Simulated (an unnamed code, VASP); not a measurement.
# GaCu2PCl2: VASP beside the unnamed code, part 3 of 3

Aim: how closely do two programs agree when they are given the same cell, functional and k mesh? The cell is generated by rule, not measured, and may not be a known phase. The cell is taken from a series of runs on this material, whose earlier steps may have relaxed, scaled, displaced or heated it; both programs get it as it stands.

VASP 6.6.1 and the unnamed code.

So far: The starting structure; VASP: relaxation of cell and atoms, PBEsol, pair 1; the unnamed code: relaxation of cell and atoms, PBEsol, pair 1; Comparison; VASP: relaxation of cell and atoms, PBEsol, pair 2; the unnamed code: relaxation of cell and atoms, PBEsol, pair 2.

## 8. VASP: relaxation of cell and atoms, PBEsol, pair 3

Level of this step: PBEsol, no spin polarisation; plane waves and PAW (Cl, Cu, Ga_d, P); invented cell (VASP).

The relaxed volume is the usual yardstick between codes: in a stiff, nearly cubic crystal its relative difference is about their pressure difference at one cell divided by the bulk modulus.

The input, INCAR:

```
SYSTEM = GaCu2PCl2
PREC = Accurate
ENCUT = 600
EDIFF = 1E-07
NELM = 120
ISMEAR = 0
SIGMA = 0.01
LREAL = .FALSE.
ALGO = Normal
GGA = PS
NBANDS = 33
LASPH = .TRUE.
LORBIT = 11
LWAVE = .FALSE.
LCHARG = .FALSE.
ISIF = 3
IBRION = 2
NSW = 80
EDIFFG = -0.005
GGA_COMPAT = .FALSE.
NELMIN = 4
EFERMI = MIDGAP
KPAR = 2
```

The input, POSCAR:

```
GaCu2PCl2
1.0
    2.7161180000      2.7161180000      0.0000000000
   -2.8429220000      2.8429220000      0.0000000000
    2.7795200000     -0.0634020000      7.6710500000
Cl Cu Ga P
2 2 1 1
Direct
    0.7449817822      0.7550182178      0.5100364357
    0.0886165519      0.4113834481      0.8227668963
    0.3491636087      0.6508363913      0.3016727827
    0.6768785890      0.3231214110      0.6462428220
    0.9839749448      0.0160250552      0.0320501105
    0.4063845237      0.0936154763      0.1872309527
```

The input, KPOINTS:

```
Automatic mesh
0
Gamma
8 8 8
0 0 0
```

The projector-augmented-wave data sets are Cl, Cu, Ga_d and P (PBE family, release 64).

The run is started by

```console
$ mpirun -np 2 vasp_std
```

Numbers of over 12 decimals in the logs are rounded to 6 here.

What it wrote:

```text
[... set-up lines as in an earlier step ...]
 entering main loop
       N       E                     dE             d eps       ncg     rms          rms(c)
DAV:   1     0.535059230922E+03    0.53506E+03   -0.25953E+04  6278   0.246E+03
DAV:   2     0.680611448614E+02   -0.46700E+03   -0.45464E+03  6334   0.541E+02
DAV:   3    -0.197650310035E+02   -0.87826E+02   -0.85777E+02  9093   0.212E+02
DAV:   4    -0.254509506352E+02   -0.56859E+01   -0.56371E+01  9191   0.531E+01
[...]
DAV:  17    -0.235615194982E+02    0.10530E-05   -0.46106E-06  7931   0.467E-02    0.284E-03
DAV:  18    -0.235615195268E+02   -0.28608E-07   -0.10599E-06  9451   0.107E-02    0.980E-04
DAV:  19    -0.235615195365E+02   -0.96697E-08   -0.30803E-08  4070   0.332E-03
   1 F= -.23561520E+02 E0= -.23561520E+02  d E =-.235615E+02
[...]
2 F= -.23561790E+02 E0= -.23561790E+02  d E =-.270624E-03
[...]
3 F= -.23561793E+02 E0= -.23561793E+02  d E =-.273046E-03
[...]
4 F= -.23561818E+02 E0= -.23561818E+02  d E =-.253388E-04
[...]
5 F= -.23561834E+02 E0= -.23561834E+02  d E =-.417798E-04
[...]
6 F= -.23561846E+02 E0= -.23561846E+02  d E =-.120376E-04
 trial-energy change:   -0.000012  1 .order   -0.000011   -0.000015   -0.000007
 step:   1.7413(harm=  2.3207)  dis= 0.00097  next Energy=   -23.561848 (dE=-0.132E-04)
 reached required accuracy - stopping structural energy minimisation
```

From OUTCAR (step 8):

```text
  Total        0.0036428      0.0036428      0.0123646     -0.0097318      0.0000000      0.0000000
  in kB        0.0491430      0.0491430      0.1668042     -0.1312857      0.0000000      0.0000000
  external PRESSURE =       0.0883634 kB  Pullay stress =       0.0000000 kB

 POSITION                                       TOTAL-FORCE (eV/Angst)
 -----------------------------------------------------------------------------------
      1.29471      4.14060      3.91650         0.000000     -0.000000     -0.000055
      1.35883      1.35883      6.31990         0.000000      0.000000      0.003955
     -0.06412      2.78177      2.31502         0.000000     -0.000000     -0.002829
      2.71766      2.71766      4.96011        -0.000000     -0.000000     -0.001968
      2.71766      2.71766      0.24908         0.000000     -0.000000     -0.000687
      1.35883      1.35883      1.43415        -0.000000      0.000000      0.001585
 -----------------------------------------------------------------------------------
    total drift:                               -0.000113      0.000342     -0.000193

  FREE ENERGIE OF THE ION-ELECTRON SYSTEM (eV)
  ---------------------------------------------------
  free  energy   TOTEN  =       -23.5618463999 eV

  energy  without entropy=      -23.5618463999  energy(sigma->0) =      -23.56184640

[... 2 parts as in an earlier step ...]

[... 2 further parts left out ...]
[key lines of the parts left out:]
E-fermi :   4.5154
```

## 9. The unnamed code: relaxation of cell and atoms, PBEsol, pair 3

The same cell, functional, mesh and smearing now go to the unnamed code, which takes its cutoff from its data sets.

The cell is taken from a series of runs on this material, whose earlier steps may have relaxed, scaled, displaced or heated it; both programs get it as it stands.

The input, input.yaml:

```yaml
crystal:
  lattice:
    - [2.7161179967, 2.7161179967, 0.0]
    - [-2.8429223424, 2.8429223424, 0.0]
    - [2.7795201695, -0.0634021729, 7.671049926]
  atoms:
    - { symbol: Cl, position: [0.7449817623, 0.7550182377, 0.5100364754] }
    - { symbol: Cl, position: [0.0886165658, 0.4113834342, 0.8227668683] }
    - { symbol: Cu, position: [0.3491636009, 0.6508363991, 0.3016727981] }
    - { symbol: Cu, position: [0.6768785586, 0.3231214414, 0.6462428829] }
    - { symbol: Ga, position: [-0.0160250321, 0.0160250321, 0.0320500642] }
    - { symbol: P, position: [0.4063845444, 0.0936154556, 0.1872309112] }
kpoints:
  mp_grid: { grid: [8, 8, 8] }
hamiltonian:
  xc: pbesol
scf:
  occupations: { method: gaussian, width: 0.01 }
output:
  forces: true
  stress: true
  eigenvalues: true
relax:
  adjacent_minimum: "off"
  f_tol: 0.001
  max_steps: 60
  cell: { stress_tol: 0.01 }
```

The run is started by

```console
$ dft run input.yaml --threads 8 --pin off --max-ram 14336MiB --backend cpu --events-out ev --progress --plain --runs-dir out
```

What it wrote:

```text
[...]
Crystal: 6 atoms, lattice volume = 118.467 Å³
Basis set: ecut = 420 eV, 2341 PW (Γ), exchange–correlation on 54×54×120 points (8 copies of the dense FFT grid, shifted against one another)
Bands: 42, of which v1, the nominal top of the filled ones, is band 35 counted from 1 (34 counted from 0)
Symmetry: 4 space group operations
[...]
k-points: 95 of 512 (time reversal used)
[...]
- [2.716132, 2.716132, 1.770380027915269e-11]
    - [-2.843043, 2.843043, 0]
    - [2.779587, -0.063455, 7.671422]
  atoms:
    - { symbol: Cl, position: [0.744955, 0.755045, 0.510090] }
    - { symbol: Cl, position: [0.088577, 0.411423, 0.822846] }
    - { symbol: Cu, position: [0.349193, 0.650807, 0.301614] }
    - { symbol: Cu, position: [0.676931, 0.323069, 0.646137] }
    - { symbol: Ga, position: [-0.016028, 0.016028, 0.032056] }
    - { symbol: P, position: [0.406372, 0.093628, 0.187257] }
[key lines of the parts left out:]
SCF converged after 7 iterations
Free energy (F): -19784.206473 eV
Fermi energy:    7.702822 eV
P = ⅓ Tr σ = -0.0009 GPa (-0.009 kbar)
```

It took 26 s on 8 threads of Arm Neoverse V2, shared host; peak memory 0.81 GiB.

## 10. Differences

What differs besides the data sets and the points named for the pairs above, as far as they apply: the data sets hold 70 valence electrons in the unnamed code (on its default PAW (the set named soft_2) files) and 54 in VASP. Total energies have different zeros and are not compared.

Both answers:

| quantity | unnamed code | VASP | difference |
| --- | --- | --- | --- |
| volume (Å³) | 118.48 | 118.76 | -0.24 % |
| edge a after relaxation, in the typed setting (Å) | 3.841 | 3.843 | -0.05 % |
| edge b after relaxation, in the typed setting (Å) | 4.021 | 4.025 | -0.10 % |
| edge c after relaxation, in the typed setting (Å) | 8.160 | 8.167 | -0.08 % |

## 11. What came out

* difference in volume (relaxation of cell and atoms, PBEsol, pair 1): -0.26 %
* difference in volume (relaxation of cell and atoms, PBEsol, pair 2): -0.27 %
* difference in volume (relaxation of cell and atoms, PBEsol, pair 3): -0.24 %

**Reading.** The difference in volume is -0.27 % (relaxation of cell and atoms, PBEsol, pair 2), within the 1.2 % picked in this series as the mark of a large difference, as far as the stopping tolerances let one tell. The data sets hold unlike numbers of valence electrons (70 in the unnamed code and 54 in VASP), so part of the differences may come from the potentials. VASP runs on this material, other cells and data sets included, that failed, so that no pair exists: relaxation of cell and atoms, PBEsol (timeout). Such differences can come from data sets, numerical settings and the points named under the comparisons, not from the functional's error against experiment.

[Lines on the potential files, build, host, timing and source positions are cut from VASP's logs without a mark.]

[Logs are printed without paths, hosts, clocks, repeated set-up lines and the standing remarks that a program may print on its own settings, such as how far it seeks lower states.]

[Hosts, paths, dates, database ids (printed as entryN), source tags and the programs' standing remarks are cut or masked in the printed files.]

[VASP runs that did not converge can be left out without a line of their own.]
